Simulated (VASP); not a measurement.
Given:

```
AlB2
1.0
    1.48979    -2.58039     0.00000
    1.48979     2.58039     0.00000
    0.00000     0.00000     3.23939
Al B
1 2
Direct
  0.00000   0.00000   0.00000
  0.33333   0.66667   0.50000
  0.66667   0.33333   0.50000
```

The numbers are results of PBE GGA with D4 dispersion, VASP's PBE PAW potentials (set 64) (plane waves; VASP), not measurements. Settings: 520 eV cut-off, 13×13×11 Γ-centred mesh, tetrahedra with Blöchl corrections, potentials Al B.

### Question
Tabulate the total density of states (states/eV per cell) against energy (eV; zero at the valence-band maximum or, without a gap, the Fermi level).

### Answer

```
E (eV) | DOS (states/eV)
    -9.98 | ############ 0.51
    -9.38 | ############### 0.62
    -8.90 | ############### 0.62
    -8.30 | ################ 0.69
    -7.70 | ############## 0.59
    -7.22 | ################## 0.77
    -6.62 | ################## 0.75
    -6.02 | ################## 0.78
    -5.54 | #################### 0.85
    -4.94 | ######################## 1.00
    -4.34 | ######################### 1.06
    -3.86 | ####################### 0.94
    -3.26 | ################## 0.74
    -2.66 | ############### 0.64
    -2.18 | ############## 0.58
    -1.58 | ########## 0.40
    -0.98 | ####### 0.28
    -0.50 | ####### 0.30
     0.10 | ######### 0.39
     0.70 | ############ 0.49
     1.18 | ############## 0.58
     1.78 | ############## 0.61
     2.38 | ################# 0.70
     2.86 | ########################### 1.13
     3.46 | ############################## 1.26
```
Within 2 eV below the Fermi level the largest weight inside VASP's projection spheres is B p, then Al s.

The compound is AlB2 in the AlB2 type structure. It was relaxed first. The electron count is odd and the run is not spin-polarised, which forces a metal.
